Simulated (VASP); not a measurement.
# Sc2AlCd (P6_3/mmc) in VASP: a series of runs, part 2 of 2

VASP 6.6.1. Earlier steps stand in the parts before.

## (3) Single point, PBEsol

This run uses another cell than the first one, of 21.34 Å³/atom.

INCAR reads:

```
SYSTEM = Sc2AlCd
ALGO     = Fast           ! electronic algorithm
EDIFF    = 1E-6           ! SCF threshold, eV
ENCUT    = 520            ! plane-wave cutoff, eV
GGA      = PS             ! functional
ISIF     = 2              ! what is computed and relaxed
ISMEAR   = 0              ! smearing method
LASPH    = .True.         ! aspherical terms in the spheres
LCHARG   = .False.        ! write CHGCAR
LREAL    = .False.        ! projectors in reciprocal space
LWAVE    = .False.        ! write WAVECAR
NBANDS   = 47             ! bands
NELM     = 100            ! most SCF steps
PREC     = Accurate       ! precision mode
SIGMA    = 0.1            ! smearing width, eV
```

KPOINTS reads:

```
k-points
0
Gamma
  12 12 2
  0 0 0
```

POSCAR reads:

```
Sc2AlCd
1.0
    3.2259061481      0.0000000000      0.0000000000
   -1.6129530741      2.7937166745      0.0000000000
    0.0000000000      0.0000000000     18.9464346289
Sc Al Cd
4 2 2
Direct
    0.3333333333      0.6666666667      0.3712854448
    0.6666666667      0.3333333333      0.8712854448
    0.6666666667      0.3333333333      0.6287145552
    0.3333333333      0.6666666667      0.1287145552
    0.3333333333      0.6666666667      0.7500000000
    0.6666666667      0.3333333333      0.2500000000
    0.0000000000      0.0000000000      0.5000000000
    0.0000000000      0.0000000000      0.0000000000
```

Potentials or basis: VASP PAW PBE potentials, release 64 (Sc_sv, Al, Cd).

Command:

```sh
cat potpaw_PBE.64/Sc_sv/POTCAR potpaw_PBE.64/Al/POTCAR potpaw_PBE.64/Cd/POTCAR > POTCAR
mpirun -np 1 vasp_std > vasp.out
```

OUTCAR:

```text
SYSTEM = Sc2AlCd
   EDIFF = 1E-6
   ENCUT = 520
   GGA = PS
   ISIF = 2
   ISMEAR = 0
   LASPH = .True.
   LREAL = .False.
   NELM = 100
   PREC = Accurate

 ion  position               nearest neighbor table
   1  0.333  0.667  0.371-   6 2.96   6 2.96   6 2.96   7 3.07   7 3.07   7 3.07
   2  0.667  0.333  0.871-   5 2.96   5 2.96   5 2.96   8 3.07   8 3.07   8 3.07
   3  0.667  0.333  0.629-   5 2.96   5 2.96   5 2.96   7 3.07   7 3.07   7 3.07
   4  0.333  0.667  0.129-   6 2.96   6 2.96   6 2.96   8 3.07   8 3.07   8 3.07
   5  0.333  0.667  0.750-   2 2.96   3 2.96   2 2.96   3 2.96   2 2.96   3 2.96
   6  0.667  0.333  0.250-   1 2.96   4 2.96   1 2.96   4 2.96   1 2.96   4 2.96
   7  0.000  0.000  0.500-   1 3.07   3 3.07   3 3.07   1 3.07   3 3.07   1 3.07
   8  0.000  0.000  0.000-   2 3.07   4 3.07   2 3.07   4 3.07   2 3.07   4 3.07

  LATTYP: Found a hexagonal cell.
 ALAT       =     3.2259061481
 C/A-ratio  =     5.8732132180

  Lattice vectors:

 A1 = (   3.2259061481,   0.0000000000,   0.0000000000)
 A2 = (  -1.6129530741,   2.7937166745,   0.0000000000)
 A3 = (   0.0000000000,   0.0000000000,  18.9464346289)

Analysis of symmetry for initial positions (statically):
=====================================================================
 Subroutine PRICEL returns:
 Original cell was already a primitive cell.

 Routine SETGRP: Setting up the symmetry group for a
 hexagonal supercell.

 Subroutine GETGRP returns: Found 24 space group operations
 (whereof 12 operations were pure point group operations)
 out of a pool of 24 trial point group operations.

The static configuration has the point symmetry D_3d.
 The point group associated with its full space group is D_6h.

Analysis of symmetry for dynamics (positions and initial velocities):
=====================================================================
 Subroutine PRICEL returns:
 Original cell was already a primitive cell.

 Routine SETGRP: Setting up the symmetry group for a
 hexagonal supercell.

 Subroutine GETGRP returns: Found 24 space group operations
 (whereof 12 operations were pure point group operations)
 out of a pool of 24 trial point group operations.

[... 137 lines left out ...]
   LORBIT       =      0    0 simple, 1 ext, 2 COOP (PROOUT), +10 PAW based schemes
   GGA     = PS    functional components
   LHFCALC =     F    Hartree Fock is set to
   AEXX    =    0.0000 exact exchange contribution
   IVDW    =     0    specifies the selected vdW correction
   LEPSILON=     F    determine dielectric tensor
   LRPA    =     F    only Hartree local field effects (RPA)
 non-spin polarized calculation
 RMM-DIIS sequential band-by-band and
 Gauss-broadening in eV      SIGMA  =   0.10
  energy-cutoff  :      520.00
  volume of cell :      170.75
 maximum number of plane-waves:      4668
 NGX is ok and might be reduce to    24
   NGX = 11   NGY = 11   NGZ = 71

 number of electron      74.0000004 magnetization

 Free energy of the ion-electron system (eV)
  ---------------------------------------------------
  ext. energy  EPLUGINS =         0.00000000
  ---------------------------------------------------
  free energy    TOTEN  =       -38.30371321 eV

  energy without entropy =      -38.24401209  energy(sigma->0) =      -38.27386265

 E-fermi :   4.1146     XC(G=0): -10.4493

 val. band max:        4.1079928678   @ k =   0.2500   0.0833   0.5000
 cond. band min:       4.1153564223   @ k =   0.3333  -0.0000   0.0000
 fundamental gap:      0.0073635545
 Fermi energy:         4.1145755491

 k-point     1 :       0.0000    0.0000    0.0000
  band No.  band energies     occupation
      1     -45.0820      2.00000
      2     -45.0819      2.00000
      3     -45.0818      2.00000
      4     -45.0817      2.00000
      5     -23.8765      2.00000
      6     -23.8733      2.00000
[... 1189 lines left out ...]
     46       6.3501      0.00000
     47       6.7200      0.00000

 [... further k-points ...]
[... 5 lines left out ...]
  --------------------------------------------------------------------------------------
  -------------------------------------------------------------------------------------
  Total        0.1074006      0.1074006      0.1263939     -0.0000000      0.0000000     -0.0000000
  in kB        1.0077563      1.0077563      1.1859737     -0.0000000      0.0000000     -0.0000000
  external PRESSURE =       1.0671621 kB  Pullay stress =       0.0000000 kB

 VOLUME and BASIS-vectors are now :
 -----------------------------------------------------------------------------
  energy-cutoff  :      520.00
  volume of cell :      170.75
      direct lattice vectors                 reciprocal lattice vectors
     3.225906148  0.000000000  0.000000000     0.309990419  0.178973052  0.000000000
    -1.612953074  2.793716675  0.000000000     0.000000000  0.357946104  0.000000000
     0.000000000  0.000000000 18.946434629     0.000000000  0.000000000  0.052780379

 POSITION                                       TOTAL-FORCE (eV/Angst)
 -----------------------------------------------------------------------------------
     -0.00000      1.86248      7.03454        -0.000000      0.000000     -0.000775
      1.61295      0.93124     16.50775         0.000000      0.000000     -0.000775
      1.61295      0.93124     11.91190         0.000000      0.000000      0.000775
     -0.00000      1.86248      2.43868        -0.000000     -0.000000      0.000775
     -0.00000      1.86248     14.20983         0.000000     -0.000000     -0.000000
      1.61295      0.93124      4.73661         0.000000     -0.000000     -0.000000
      0.00000      0.00000      9.47322         0.000000     -0.000000     -0.000000
      0.00000      0.00000      0.00000         0.000000     -0.000000     -0.000000
 -----------------------------------------------------------------------------------
    total drift:                               -0.000000      0.000000     -0.000000

  FREE ENERGIE OF THE ION-ELECTRON SYSTEM (eV)
  ---------------------------------------------------
  free  energy   TOTEN  =       -38.3037132092 eV

  energy  without entropy=      -38.2440120903  energy(sigma->0) =      -38.27386265
```

OSZICAR:

```text
N       E                     dE             d eps       ncg     rms          rms(c)
DAV:   1     0.125280699035E+04    0.12528E+04   -0.32812E+04  3604   0.161E+03
DAV:   2     0.113892225974E+03   -0.11389E+04   -0.11173E+04  4580   0.635E+02
DAV:   3    -0.328983887259E+02   -0.14679E+03   -0.14119E+03  6129   0.254E+02
[... 11 lines left out ...]
RMM:  15    -0.383037060382E+02   -0.19890E-04   -0.21958E-04  4947   0.447E-02    0.894E-03
RMM:  16    -0.383037101086E+02   -0.40705E-05   -0.62568E-05  4236   0.296E-02    0.561E-03
RMM:  17    -0.383037118240E+02   -0.17154E-05   -0.30679E-05  3819   0.203E-02    0.155E-03
RMM:  18    -0.383037127482E+02   -0.92421E-06   -0.12329E-05  3422   0.126E-02    0.125E-03
RMM:  19    -0.383037132092E+02   -0.46098E-06   -0.50530E-06  3040   0.988E-03
   1 F= -.38303713E+02 E0= -.38273863E+02  d E =-.597011E-01
```

stdout:

```text
POSCAR found type information on POSCAR ScAlCd
 POSCAR found :  3 types and       8 ions
 scaLAPACK will be used
 -----------------------------------------------------------------------------
|                                                                             |
|                                                                             |
|     You enforced a specific xc type in the INCAR file but a different       |
|     I HOPE YOU KNOW WHAT YOU ARE DOING!                                     |
|                                                                             |
 -----------------------------------------------------------------------------

 LDA part: xc-table for (Slater+PW92), standard interpolation
 POSCAR, INCAR and KPOINTS ok, starting setup
 FFT: planning ... GRIDC
 FFT: planning ... GRID_SOFT
 FFT: planning ... GRID
 WAVECAR not read
 entering main loop
```

Run time: 9.8 min. Hardware: 1 thread of Oxide Virtual Turin-like, shared host; peak memory 0.41 GiB.

Results:

| Property | Result |
| --- | --- |
| Free energy | -38.3037 eV |
| Pressure | 0.1 GPa |
| Band gap on the k mesh | zero (bands 37 and 38 overlap by 1.28 eV) |

Levels at points of the mesh, in eV from the Fermi level:
| k point | band 34 | band 35 | band 36 | band 37 | band 38 | band 39 |
| --- | --- | --- | --- | --- | --- | --- |
| (0.00, 0.00, 0.00) | -1.19 | -0.53 | 0.36 | 0.57 | 0.76 | 1.70 |
| (0.50, 0.00, 0.00) | -1.53 | -1.19 | -0.76 | -0.44 | -0.27 | -0.20 |
| (0.00, 0.00, 0.50) | -1.95 | -0.01 | -0.01 | 0.70 | 0.70 | 1.71 |
| (0.50, 0.00, 0.50) | -1.71 | -0.99 | -0.99 | -0.29 | -0.29 | -0.15 |

Caveat: the PAW data sets were made with another functional, which shifts forces and pressure a little.
